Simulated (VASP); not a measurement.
An input for Quantum ESPRESSO's pw.x (written as the equivalent of a VASP run, and not itself run):

```
&CONTROL
  calculation = 'scf'
  pseudo_dir = './pseudo'
  outdir = './out'
  tprnfor = .true.
  tstress = .true.
/
&SYSTEM
  ibrav = 0
  nat = 2
  ntyp = 2
  ecutwfc = 86
  occupations = 'smearing'
  smearing = 'methfessel-paxton'
  degauss = 0.00735
  input_dft = 'vdw-df-cx'
/
&ELECTRONS
  conv_thr = 7.3e-09
  electron_maxstep = 100
/
ATOMIC_SPECIES
  Hg 200.592 Hg.upf
  Se 78.971 Se.upf
CELL_PARAMETERS angstrom
     0.0000000    3.0562344    3.0562344
     3.0562344    0.0000000    3.0562344
     3.0562344    3.0562344    0.0000000
ATOMIC_POSITIONS crystal
  Hg   0.0000000  0.0000000  0.0000000
  Se   0.2500000  0.2500000  0.2500000
K_POINTS automatic
  10 10 10 0 0 0
```

Problem. Write the VASP files for the same calculation (vdW-DF-cx).

Solution. Several could match; the one computed here: 
POSCAR:
```
HgSe
1.0
  0.0000000000   3.0562343707   3.0562343707
  3.0562343707   0.0000000000   3.0562343707
  3.0562343707   3.0562343707   0.0000000000
Hg Se
1 1
Cartesian
  0.0000000000   0.0000000000   0.0000000000
  1.5281171853   1.5281171853   1.5281171853
```

**KPOINTS**
```
Automatic
0
gamma
  10 10 10
0 0 0
```

**INCAR**
```
AGGAC = 0.0
ALGO = Normal
EDIFF = 1E-7
ENCUT = 520
GGA = CX
ISIF = 2
ISMEAR = 1
LASPH = .TRUE.
LCHARG = .FALSE.
LMAXMIX = 6
LREAL = .FALSE.
LUSE_VDW = .TRUE.
LWAVE = .FALSE.
NELM = 100
PREC = Accurate
SIGMA = 0.1
SYSTEM = HgSe
```

POTCAR, in this order: Hg Se (PBE.64 set). Program: vasp_std.

The two are equivalent in intent, not identical: the potentials are each code's own (VASP's PAW set, PseudoDojo norm-conserving files in pw.x), so ENCUT and ecutwfc are chosen apart and not converted; conv_thr bounds pw.x's estimated SCF error, while EDIFF bounds the energy change between steps.

The compound is HgSe in the zinc blende structure. This cell is one point of a volume scan, at 0.97 of the reference volume.
